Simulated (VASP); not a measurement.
# A VASP study of SiNi3 (LDA): structure first, properties next, part 5 of 7

What structure does SiNi3 take at this level, and what are its properties? The start is a computed cell from the Materials Project.

VASP 6.6.1, plane waves and PAW; the level of theory is named at each step.

Still holding for the runs below: This run allows spin, but its moments start at zero, where symmetry between the spins tends to hold them, although Ni can carry a moment.

So far. Step 9 (Second relaxation): It ends with forces that vanish by symmetry and a pressure of -0.08 GPa. The volume moved by under 0.01 %: the run met its threshold at the first step. Step 10 (Single point with fields (LDA)): In this run the pressure is 0.00 GPa, small enough to go on.

## 11. Bands along the symmetry lines (LDA)

Level of this step: LDA, zero-moment start; plane waves and PAW (Si, Ni) (VASP).

Levels along the symmetry lines show where the bands peak and cross; KPOINTS_OPT computes them in the converged potential.

INCAR

```
SYSTEM = SiNi3
PREC = Accurate
ENCUT = 400
EDIFF = 1E-06
NELM = 100
ISMEAR = 1
SIGMA = 0.2
LREAL = .FALSE.
ALGO = Normal
GGA = CA
NBANDS = 33
ISPIN = 2
MAGMOM = -0 0 0 0
LASPH = .TRUE.
LMAXMIX = 4
LORBIT = 11
LWAVE = .FALSE.
LCHARG = .FALSE.
KPAR = 8
```

POSCAR

```
SiNi3
1.0
    3.4268087615      0.0000000000      0.0000000000
    0.0000000000      3.4268087615      0.0000000000
    0.0000000000      0.0000000000      3.4268087615
Si Ni
1 3
Direct
    0.0000000000      0.0000000000      0.0000000000
    0.0000000000      0.5000000000      0.5000000000
    0.5000000000      0.5000000000      0.0000000000
    0.5000000000      0.0000000000      0.5000000000
```

KPOINTS

```
Automatic mesh
0
Gamma
8 8 8
0 0 0
```

KPOINTS_OPT

```
Line mode
16
Line-mode
Reciprocal
  0.00000000   0.00000000   0.00000000 GAMMA
  0.00000000   0.50000000   0.00000000 X

  0.00000000   0.50000000   0.00000000 X
  0.50000000   0.50000000   0.00000000 M

  0.50000000   0.50000000   0.00000000 M
  0.00000000   0.00000000   0.00000000 GAMMA

  0.00000000   0.00000000   0.00000000 GAMMA
  0.50000000   0.50000000   0.50000000 R

  0.50000000   0.50000000   0.50000000 R
  0.00000000   0.50000000   0.00000000 X

  0.50000000   0.50000000   0.00000000 M
  0.50000000   0.50000000   0.50000000 R
```

Potentials, in the order of the species: Si and Ni (LDA family, release 64).

Command:

```bash
$ mpirun -np 8 vasp_std
```

Log:

```text
[... set-up lines as in an earlier step ...]
 entering main loop
       N       E                     dE             d eps       ncg     rms          rms(c)
DAV:   1     0.186088047105E+03    0.18609E+03   -0.11755E+04  4860   0.116E+03
DAV:   2    -0.167714942921E+02   -0.20286E+03   -0.18425E+03  4648   0.253E+02
DAV:   3    -0.315676601714E+02   -0.14796E+02   -0.14027E+02  5317   0.794E+01
DAV:   4    -0.318331479162E+02   -0.26549E+00   -0.26496E+00  5185   0.109E+01
DAV:   5    -0.318402018767E+02   -0.70540E-02   -0.70530E-02  5758   0.154E+00    0.213E+01
DAV:   6    -0.311996172615E+02    0.64058E+00   -0.17411E+01  5581   0.786E+01    0.159E+01
DAV:   7    -0.280631278490E+02    0.31365E+01   -0.71260E+00  5748   0.432E+01    0.461E+00
DAV:   8    -0.279380223482E+02    0.12511E+00   -0.16654E-01  6647   0.395E+00    0.118E+00
DAV:   9    -0.279274623578E+02    0.10560E-01   -0.88450E-03  6594   0.708E-01    0.425E-01
DAV:  10    -0.279254400078E+02    0.20224E-02   -0.70564E-04  5377   0.249E-01    0.120E-01
DAV:  11    -0.279254693498E+02   -0.29342E-04   -0.22531E-04  5404   0.933E-02    0.723E-02
DAV:  12    -0.279254703519E+02   -0.10021E-05   -0.10645E-05  6111   0.457E-02    0.308E-02
DAV:  13    -0.279254662841E+02    0.40677E-05   -0.94303E-07  4909   0.162E-02    0.672E-03
DAV:  14    -0.279254658582E+02    0.42599E-06   -0.43364E-07  2742   0.853E-03
   1 F= -.27925466E+02 E0= -.27925849E+02  d E =0.114871E-02  mag=     0.0000
 Start KPOINTS_OPT (optional k-point list driver)
k-point batch [1-35\96]
       N       E                     dE             ncg
DAV:   1     0.176204371679E+05   -0.82796E+04     4892
DAV:   2     0.105600848554E+05   -0.70604E+04     4677
DAV:   3     0.100512289743E+05   -0.50886E+03     5206
DAV:   4     0.100421158022E+05   -0.91132E+01     5150
DAV:   5     0.100418357780E+05   -0.28002E+00     6213
DAV:   6     0.100418262802E+05   -0.94978E-02     5774
DAV:   7     0.100418260588E+05   -0.22145E-03     6281
DAV:   8     0.100418260558E+05   -0.29804E-05     3723
DAV:   9     0.100418260557E+05   -0.87495E-07     3300
[...]
k-point batch [71-96\96]
       N       E                     dE             ncg
DAV:   1     0.248069703069E+05   -0.16803E+05     3672
DAV:   2     0.197608069091E+05   -0.50462E+04     3473
DAV:   3     0.194020238613E+05   -0.35878E+03     4093
DAV:   4     0.193957320815E+05   -0.62918E+01     3862
DAV:   5     0.193955257720E+05   -0.20631E+00     4603
DAV:   6     0.193955171043E+05   -0.86676E-02     4523
DAV:   7     0.193955169591E+05   -0.14526E-03     4631
DAV:   8     0.193955169584E+05   -0.63561E-06     2863
```

The job ended after 23 s (8 MPI ranks of AMD EPYC 7R43, shared host; peak memory 1.4 GiB; 3 min of CPU time).

OUTCAR, selected parts (step 11):

```text
   k-points           NKPTS =     35   k-points in BZ     NKDIM =     35   number of bands    NBANDS=     33

   NELECT =      34.0000    total number of electrons

 E-fermi :  11.4805

 spin component 1
 k-point     1 :       0.0000    0.0000    0.0000
  band No.  band energies     occupation
    ...
     12      10.5799      1.00000
     13      10.5799      1.00000
     14      10.8346      1.00002
     15      10.8346      1.00002
     16      11.1855      1.02874
     17      11.5308      0.29453
     18      11.5308      0.29453
     19      11.5308      0.29453
     20      16.9680      0.00000
     21      18.2163      0.00000
    ...

 k-point     2 :       0.1250    0.0000    0.0000
  band No.  band energies     occupation
    ...
     12      10.6491      1.00000
     13      10.6491      1.00000
     14      10.8287      1.00002
     15      10.8377      1.00003
     16      11.1012      1.01101
     17      11.5310      0.29369
     18      11.9344     -0.00304
     19      11.9344     -0.00304
     20      17.2671      0.00000
     21      18.1605      0.00000
    ...

  Total        0.0049235      0.0049235      0.0049235      0.0000000      0.0000000     -0.0000000
  in kB        0.1960271      0.1960271      0.1960271      0.0000000      0.0000000     -0.0000000
  external PRESSURE =       0.1960271 kB  Pullay stress =       0.0000000 kB

  FREE ENERGIE OF THE ION-ELECTRON SYSTEM (eV)
  ---------------------------------------------------
  free  energy   TOTEN  =       -27.9254658582 eV

  energy  without entropy=      -27.9266145731  energy(sigma->0) =      -27.92584876

 magnetization (x)
# of ion       s       p       d       tot
------------------------------------------
    1       -0.000   0.000   0.000   0.000
    2        0.000   0.000  -0.000   0.000
    3        0.000   0.000  -0.000   0.000
    4        0.000   0.000  -0.000   0.000
--------------------------------------------------
tot          0.000   0.000  -0.000   0.000

[... 9 parts as in an earlier step ...]

[... 9 further parts left out ...]
```

This step gave:

```yaml
bands: 33
pressure: 0.01960 GPa
```

Both spin channels agree. The electronic bands at the labelled points (eV, zero at the Fermi level; # counts the bands kept):

```csv
point,#14,#15,#16,#17,#18,#19,#20,#21
Γ,-0.65,-0.65,-0.29,0.05,0.05,0.05,5.49,6.74
0.47 of the way,-0.85,-0.68,-0.55,0.05,1.35,1.35,5.86,6.55
X,-1.40,-1.24,-0.57,0.05,3.92,3.92,5.48,5.48
0.53 of the way,-1.28,-0.93,-0.87,-0.56,1.43,2.02,4.74,6.32
M,-1.54,-1.21,-1.10,-1.05,0.76,0.76,6.07,6.72
0.47 of the way,-0.99,-0.97,-0.55,-0.40,0.72,2.96,4.28,6.29
Γ,-0.65,-0.65,-0.29,0.05,0.05,0.05,5.49,6.74
0.53 of the way,-1.10,-1.10,-0.27,-0.15,0.79,0.79,4.56,5.98
R,-1.36,-1.36,-0.48,-0.21,-0.21,-0.21,1.54,4.36
0.47 of the way,-1.20,-1.10,-0.91,-0.30,0.86,1.33,2.56,4.55
X,-1.40,-1.24,-0.57,0.05,3.92,3.92,5.48,5.48
jump to M,-1.54,-1.21,-1.10,-1.05,0.76,0.76,6.07,6.72
0.47 of the way,-1.28,-1.17,-1.17,-0.57,0.33,0.33,3.01,5.59
R,-1.36,-1.36,-0.48,-0.21,-0.21,-0.21,1.54,4.36
```

Of the projections kept (Si, Ni), the largest for each band there; the rest of the weight can lie on other orbitals:

```csv
point,#14,#15,#16,#17,#18,#19,#20,#21
Γ,Ni 1.00,Ni 1.00,Ni 1.00,Ni 1.00,Ni 1.00,Ni 1.00,Ni 0.63,Ni 1.00
X,Ni 1.00,Ni 1.00,Ni 1.00,Ni 1.00,Ni 0.62,Ni 0.62,Ni 1.00,Ni 1.00
M,Ni 1.00,Ni 1.00,Ni 0.97,Ni 1.00,Ni 0.96,Ni 0.96,Ni 0.52,Ni 0.63
Γ,Ni 1.00,Ni 1.00,Ni 1.00,Ni 1.00,Ni 1.00,Ni 1.00,Ni 0.63,Ni 1.00
R,Ni 1.00,Ni 1.00,Ni 1.00,Ni 1.00,Ni 1.00,Ni 1.00,Ni 0.73,Ni 1.00
X,Ni 1.00,Ni 1.00,Ni 1.00,Ni 1.00,Ni 0.62,Ni 0.62,Ni 1.00,Ni 1.00
```

There is no gap at this level.

Of the bands kept, 3 cross the Fermi level on this path.

## 12. Density of states (LDA)

Here the states are counted by energy and projected on the atoms. The mesh is finer than in the run before.

Changes to INCAR since step 11:

```diff
@@ -5,3 +5,3 @@
 NELM = 100
-ISMEAR = 1
+ISMEAR = -5
 SIGMA = 0.2
@@ -19 +19,2 @@
 KPAR = 8
+NEDOS = 2001
```

POSCAR is that of step 11.

KPOINTS

```
Automatic mesh
0
Gamma
12 12 12
0 0 0
```

Command:

```bash
$ mpirun -np 8 vasp_std
```

Log:

```text
[... set-up lines as in an earlier step ...]
 entering main loop
       N       E                     dE             d eps       ncg     rms          rms(c)
DAV:   1     0.184279723954E+03    0.18428E+03   -0.11756E+04 11736   0.116E+03
DAV:   2    -0.171247376367E+02   -0.20140E+03   -0.18333E+03 11148   0.252E+02
DAV:   3    -0.315714043121E+02   -0.14447E+02   -0.13749E+02 12849   0.786E+01
DAV:   4    -0.318319029922E+02   -0.26050E+00   -0.26002E+00 12400   0.107E+01
DAV:   5    -0.318390824550E+02   -0.71795E-02   -0.71788E-02 13921   0.155E+00    0.213E+01
DAV:   6    -0.312052960385E+02    0.63379E+00   -0.17372E+01 13427   0.786E+01    0.159E+01
DAV:   7    -0.280645484949E+02    0.31407E+01   -0.71516E+00 13861   0.433E+01    0.459E+00
DAV:   8    -0.279406377242E+02    0.12391E+00   -0.16396E-01 15873   0.388E+00    0.119E+00
DAV:   9    -0.279299725171E+02    0.10665E-01   -0.87920E-03 15971   0.731E-01    0.425E-01
DAV:  10    -0.279279150076E+02    0.20575E-02   -0.72920E-04 12812   0.254E-01    0.117E-01
DAV:  11    -0.279279411725E+02   -0.26165E-04   -0.23520E-04 13003   0.952E-02    0.697E-02
DAV:  12    -0.279279421135E+02   -0.94104E-06   -0.12919E-05 14543   0.499E-02    0.295E-02
DAV:  13    -0.279279396710E+02    0.24425E-05   -0.14167E-06 11910   0.243E-02    0.574E-03
DAV:  14    -0.279279399598E+02   -0.28882E-06   -0.55858E-07  6521   0.697E-03
   1 F= -.27927940E+02 E0= -.27927940E+02  d E =0.000000E+00  mag=     0.0000
 -----------------------------------------------------------------------------
|                                                                             |
|           W    W    AA    RRRRR   N    N  II  N    N   GGGG   !!!           |
|           W    W   A  A   R    R  NN   N  II  NN   N  G    G  !!!           |
|           W    W  A    A  R    R  N N  N  II  N N  N  G       !!!           |
|           W WW W  AAAAAA  RRRRR   N  N N  II  N  N N  G  GGG   !            |
|           WW  WW  A    A  R   R   N   NN  II  N   NN  G    G                |
|           W    W  A    A  R    R  N    N  II  N    N   GGGG   !!!           |
|                                                                             |
|     Tetrahedron method does not include variations of the Fermi             |
|     occupations, so forces and stress will be inaccurate. We suggest        |
|     using a different smearing scheme ISMEAR = 1 or 2 for metals in         |
|     relaxations.                                                            |
|                                                                             |
 -----------------------------------------------------------------------------
```

Elapsed: 22 s, on 8 MPI ranks; peak memory 1.6 GiB.

Parts of OUTCAR (step 12):

```text
   k-points           NKPTS =     84   k-points in BZ     NKDIM =     84   number of bands    NBANDS=     33

   NELECT =      34.0000    total number of electrons

 E-fermi :  11.4792

 spin component 1
 k-point     1 :       0.0000    0.0000    0.0000
  band No.  band energies     occupation
    ...
     12      10.5785      1.00000
     13      10.5785      1.00000
     14      10.8412      1.00000
     15      10.8412      1.00000
     16      11.1853      1.00000
     17      11.5383     -0.01181
     18      11.5383      0.00000
     19      11.5383      0.00000
     20      16.9703      0.00000
     21      18.2157      0.00000
    ...

 k-point     2 :       0.0833    0.0000    0.0000
  band No.  band energies     occupation
    ...
     12      10.6439      1.00000
     13      10.6439      1.00000
     14      10.8430      1.00000
     15      10.8626      1.00000
     16      11.1474      1.00000
     17      11.5384     -0.10158
     18      11.7138      0.00000
     19      11.7138      0.00000
     20      17.1549      0.00000
     21      18.1907      0.00000
    ...

  Total        0.0025007      0.0025007      0.0025007      0.0000000      0.0000000      0.0000000
  in kB        0.0995625      0.0995625      0.0995625      0.0000000      0.0000000      0.0000000
  external PRESSURE =       0.0995625 kB  Pullay stress =       0.0000000 kB

  FREE ENERGIE OF THE ION-ELECTRON SYSTEM (eV)
  ---------------------------------------------------
  free  energy   TOTEN  =       -27.9279399598 eV

  energy  without entropy=      -27.9279399598  energy(sigma->0) =      -27.92793996

 magnetization (x)
# of ion       s       p       d       tot
------------------------------------------
    1        0.000   0.000   0.000   0.000
    2       -0.000   0.000  -0.000  -0.000
    3       -0.000   0.000  -0.000  -0.000
    4       -0.000   0.000  -0.000  -0.000
--------------------------------------------------
tot          0.000   0.000  -0.000  -0.000

[... 7 parts as in an earlier step ...]

[... 14 further parts left out ...]
```

With tetrahedra the forces and stress of a metal are not exact derivatives of the energy.

Numbers from this step:

| Property | Result |
| --- | --- |
| irreducible k-points | 84 |
| pressure | 0.009956 GPa |
| DOS at the Fermi level | 2.337 states/eV/cell |

The density of states has structure finer than the step of the table below, so its rows give means over 0.5 eV, whole bins alone (the curve runs from -12.0 to 7.92 eV). Peaks (eV: height): total -4.23: 8.78, -2.51: 11.1, -1.37: 16.1, -1.21: 13.2; Ni d -3.25: 5.91, -2.51: 9.78, -1.37: 15.0, -1.21: 12.2; Ni p -4.23: 0.724, -3.82: 0.743, -2.43: 0.523, -0.64: 0.470; Si p -5.37: 0.212, -4.23: 0.861, 0.83: 0.252; Ni s -6.18: 0.395, -5.29: 0.356, -3.82: 0.465, 6.04: 0.270.

States under -12.0 eV and over 7.9 eV are left out; both spin channels agree and are summed. Table of density of states by energy, zero at the Fermi level; means over each step; values in states/eV/cell:

```csv
energy (eV),total,Ni d,Ni p,Si p,Ni s,Si s
-11.5,0.290,0.00524,0.0149,0.00253,0.101,0.0738
-11.0,0.400,0.00955,0.0314,0.00468,0.122,0.105
-10.5,0.562,0.0182,0.0603,0.00696,0.140,0.157
-10.0,0.763,0.0357,0.100,0.00885,0.147,0.228
-9.5,0.722,0.0562,0.103,0.00859,0.0992,0.228
-9.0,0.730,0.102,0.101,0.00602,0.0518,0.249
-8.5,0.344,0.0901,0.0292,9.9e-4,0.00664,0.122
-8.0,0.0818,0.00720,0.00643,0.00942,0.0346,9.2e-4
-7.5,0.375,0.0402,0.0360,0.0430,0.143,0.00653
-7.0,0.658,0.0938,0.0743,0.0762,0.215,0.0148
-6.5,1.25,0.253,0.149,0.145,0.335,0.0333
-6.0,1.48,0.413,0.169,0.166,0.321,0.0398
-5.5,1.87,0.717,0.194,0.192,0.302,0.0356
-5.0,1.54,0.782,0.127,0.132,0.168,0.0199
-4.5,2.83,1.70,0.231,0.234,0.149,0.00652
-4.0,6.05,4.14,0.525,0.322,0.209,0.00154
-3.5,5.02,4.16,0.221,0.0701,0.115,0.00138
-3.0,5.09,4.33,0.274,0.0387,0.0712,0.00161
-2.5,7.78,6.76,0.406,0.0804,0.0448,0.00320
-2.0,3.77,3.23,0.199,0.0601,0.0319,0.00669
-1.5,10.1,9.37,0.200,0.0303,0.0714,0.00343
-1.0,9.07,8.17,0.326,0.0397,0.0987,0.0362
-0.5,5.26,4.64,0.262,0.0286,0.0532,0.0535
0.0,2.10,2.02,0.0277,0.0143,0.00206,2.7e-4
0.5,1.36,1.02,0.112,0.0866,0.0222,0.00300
1.0,2.40,1.63,0.235,0.188,0.0727,0.0172
1.5,1.37,0.765,0.194,0.142,0.0467,0.0179
2.0,1.12,0.554,0.173,0.128,0.0382,0.0381
2.5,1.00,0.453,0.150,0.123,0.0376,0.0567
3.0,0.905,0.380,0.124,0.117,0.0460,0.0661
3.5,0.784,0.302,0.107,0.108,0.0515,0.0579
4.0,0.811,0.284,0.132,0.119,0.0540,0.0442
4.5,0.839,0.305,0.116,0.0767,0.138,0.0233
5.0,0.986,0.334,0.160,0.0545,0.195,0.0172
5.5,1.05,0.305,0.223,0.0414,0.181,0.0278
6.0,1.50,0.384,0.306,0.0443,0.240,0.110
6.5,1.83,0.427,0.385,0.0536,0.238,0.140
7.0,1.60,0.400,0.317,0.0789,0.191,0.0755
7.5,1.48,0.358,0.308,0.120,0.149,0.0506
```

The finer mesh and the other smearing move the Fermi level by -0.00 eV from the 8×8×8 run, a small shift, which tests the Fermi level alone. Of the states within 0.3 eV of the Fermi level, the largest shares in the PAW spheres are Ni d 96 %. The rest lies in smaller channels or between the spheres.

## 13. Volume scan with LDA, volume scale 0.94

An equation of state needs energies on both sides of the minimum, all on one mesh and cutoff.

Changes to INCAR since step 12:

```diff
@@ -5,3 +5,3 @@
 NELM = 100
-ISMEAR = -5
+ISMEAR = 1
 SIGMA = 0.2
@@ -10,3 +10,3 @@
 GGA = CA
-NBANDS = 33
+NBANDS = 25
 ISPIN = 2
@@ -19,2 +19,2 @@
 KPAR = 8
-NEDOS = 2001
+ISIF = 2
```

POSCAR

```
SiNi3
1.0
    3.3568542600      0.0000000000      0.0000000000
    0.0000000000      3.3568542600      0.0000000000
    0.0000000000      0.0000000000      3.3568542600
Si Ni
1 3
Direct
    0.0000000000      0.0000000000      0.0000000000
    0.0000000000      0.5000000000      0.5000000000
    0.5000000000      0.5000000000      0.0000000000
    0.5000000000      0.0000000000      0.5000000000
```

KPOINTS

```
Automatic mesh
0
Gamma
8 8 8
0 0 0
```

Command:

```bash
$ mpirun -np 8 vasp_std
```

Log:

```text
[... set-up lines as in an earlier step ...]
 entering main loop
       N       E                     dE             d eps       ncg     rms          rms(c)
DAV:   1     0.174653621151E+03    0.17465E+03   -0.12797E+04  3596   0.155E+03
DAV:   2    -0.225240105607E+02   -0.19718E+03   -0.18543E+03  3501   0.303E+02
DAV:   3    -0.316011809786E+02   -0.90772E+01   -0.88162E+01  4083   0.864E+01
DAV:   4    -0.317585372788E+02   -0.15736E+00   -0.15713E+00  3995   0.104E+01
DAV:   5    -0.317635199849E+02   -0.49827E-02   -0.49822E-02  4329   0.174E+00    0.230E+01
DAV:   6    -0.305591481958E+02    0.12044E+01   -0.29549E+01  4079   0.102E+02    0.147E+01
DAV:   7    -0.279365490749E+02    0.26226E+01   -0.97391E+00  4084   0.557E+01    0.543E+00
DAV:   8    -0.277985201994E+02    0.13803E+00   -0.31518E-01  4701   0.607E+00    0.132E+00
DAV:   9    -0.277868927414E+02    0.11627E-01   -0.14495E-02  5343   0.128E+00    0.494E-01
DAV:  10    -0.277847681827E+02    0.21246E-02   -0.14975E-03  4545   0.364E-01    0.121E-01
DAV:  11    -0.277847784705E+02   -0.10288E-04   -0.22673E-04  4251   0.163E-01    0.351E-02
DAV:  12    -0.277847724805E+02    0.59899E-05   -0.15660E-05  3751   0.391E-02    0.190E-02
DAV:  13    -0.277847708391E+02    0.16414E-05   -0.26687E-06  3706   0.149E-02    0.103E-02
DAV:  14    -0.277847701363E+02    0.70288E-06   -0.82112E-07  1954   0.149E-02
   1 F= -.27784770E+02 E0= -.27784960E+02  d E =0.568241E-03  mag=    -0.0000
```

Run time: 8.8 s. Hardware: 8 MPI ranks; peak memory 1 GiB.

OUTCAR, selected parts (step 13):

```text
   ENCUT  =  400.0 eV  29.40 Ry    5.42 a.u.   5.47  5.47  5.47*2*pi/ulx,y,z

   NELECT =      34.0000    total number of electrons

 E-fermi :  12.5121

 spin component 1
 k-point     1 :       0.0000    0.0000    0.0000
  band No.  band energies     occupation
    ...
     12      11.5383      1.00000
     13      11.5383      1.00000
     14      11.8044      1.00000
     15      11.8044      1.00000
     16      12.1961      1.02398
     17      12.5741      0.25138
     18      12.5741      0.25138
     19      12.5741      0.25138
     20      18.6439      0.00000
     21      19.5631      0.00000
    ...

 k-point     2 :       0.1250    0.0000    0.0000
  band No.  band energies     occupation
    ...
     12      11.6011      1.00000
     13      11.6011      1.00000
     14      11.7972      1.00000
     15      11.8077      1.00000
     16      12.1024      1.00681
     17      12.5742      0.25077
     18      12.9970     -0.00161
     19      12.9970     -0.00161
     20      18.8935      0.00000
     21      19.4867      0.00000
    ...

  Total        4.3651225      4.3651225      4.3651225     -0.0000000      0.0000000      0.0000000
  in kB      184.8883565    184.8883565    184.8883565     -0.0000000      0.0000000      0.0000000
  external PRESSURE =     184.8883565 kB  Pullay stress =       0.0000000 kB

 POSITION                                       TOTAL-FORCE (eV/Angst)
 -----------------------------------------------------------------------------------
      0.00000      0.00000      0.00000         0.000000      0.000000      0.000000
      0.00000      1.67843      1.67843         0.000000      0.000000      0.000000
      1.67843      1.67843      0.00000         0.000000      0.000000      0.000000
      1.67843      0.00000      1.67843         0.000000      0.000000      0.000000
 -----------------------------------------------------------------------------------
    total drift:                                0.000000     -0.000000     -0.000000

  FREE ENERGIE OF THE ION-ELECTRON SYSTEM (eV)
  ---------------------------------------------------
  free  energy   TOTEN  =       -27.7847701363 eV

  energy  without entropy=      -27.7853383771  energy(sigma->0) =      -27.78495955

 magnetization (x)
# of ion       s       p       d       tot
------------------------------------------
    1        0.000  -0.000   0.000   0.000
    2        0.000  -0.000   0.000   0.000
    3        0.000  -0.000   0.000   0.000
    4        0.000  -0.000   0.000   0.000
--------------------------------------------------
tot          0.000  -0.000   0.000   0.000

[... 4 parts as in an earlier step ...]

[... 15 further parts left out ...]
```

The scan keeps the cell's shape and the fractional positions fixed.

Numbers from this step:

- bands: 25
- irreducible k-points: 35
- free energy (TOTEN): -27.78 eV
- energy at zero smearing: -27.78 eV
- Fermi energy: 12.51 eV
- pressure: 18.49 GPa

The pressure here is 18.49 GPa.

(Continued in part 6 of 7.)

[Lines on the potential files, build, host, timing and source positions are cut from VASP's logs without a mark.]

[Logs are printed without paths, hosts, clocks, repeated set-up lines and the standing remarks that a program may print on its own settings, such as how far it seeks lower states.]

[Hosts, paths, dates, database ids (printed as entryN), source tags and the programs' standing remarks are cut or masked in the printed files.]

[A measured line is paired with the nearest computed mode of its activity, which favours agreement.]

[In band tables of VASP the shares of atoms and orbitals are scaled to a sum of 1 inside the atoms' spheres.]
